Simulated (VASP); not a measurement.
Level of theory: PBEsol GGA, VASP's PBE PAW potentials (set 64) (plane waves; VASP 6.6.1). For the alloy's cell: Run with 520 eV cut-off, 5×9×5 Γ-centred mesh, tetrahedra with Blöchl corrections, potentials In_d Al N.

| end member | E (eV/atom) | V (Å³/atom) | gap (eV) |
|---|---|---|---|
| AlN (wurtzite) | -7.8281 | 10.46 | 4.11 |
| InN (wurtzite) | -5.7896 | 15.48 | 0.00 |

An ordered cell with a fraction 0.25 of the second end member relaxes to

```cif
data_Al3InN4
_chemical_formula_sum 'In1 Al3 N4'
_space_group_name_H-M_alt 'P 1'
_space_group_IT_number 1
_cell_length_a 6.44118
_cell_length_b 3.19951
_cell_length_c 5.19241
_cell_angle_alpha 90.000
_cell_angle_beta 90.280
_cell_angle_gamma 119.784
loop_
_space_group_symop_operation_xyz
  'x, y, z'
loop_
_atom_site_label
_atom_site_type_symbol
_atom_site_fract_x
_atom_site_fract_y
_atom_site_fract_z
_atom_site_occupancy
In1 In 0.33663 0.33663 0.50258 1
Al1 Al 0.15944 0.65944 0.00381 1
Al2 Al 0.83307 0.33307 0.49955 1
Al3 Al 0.67362 0.67362 0.00127 1
N1 N 0.33542 0.33542 0.91747 1
N2 N 0.13616 0.63616 0.36173 1
N3 N 0.83178 0.33178 0.87196 1
N4 N 0.69388 0.69389 0.36966 1
```

Unless said otherwise, spin-orbit coupling is left out, though it shifts the bands of the heavy elements here.

Task: Estimate the mixing energy, the deviation from a linear volume and the gap.

Result: Its energy is -7.2569 eV/atom, so the mixing energy is 62 meV/atom. The volume of 11.61 Å³/atom lies -0.9 % from the linear mean. The cell is gapped, 2.07 eV.
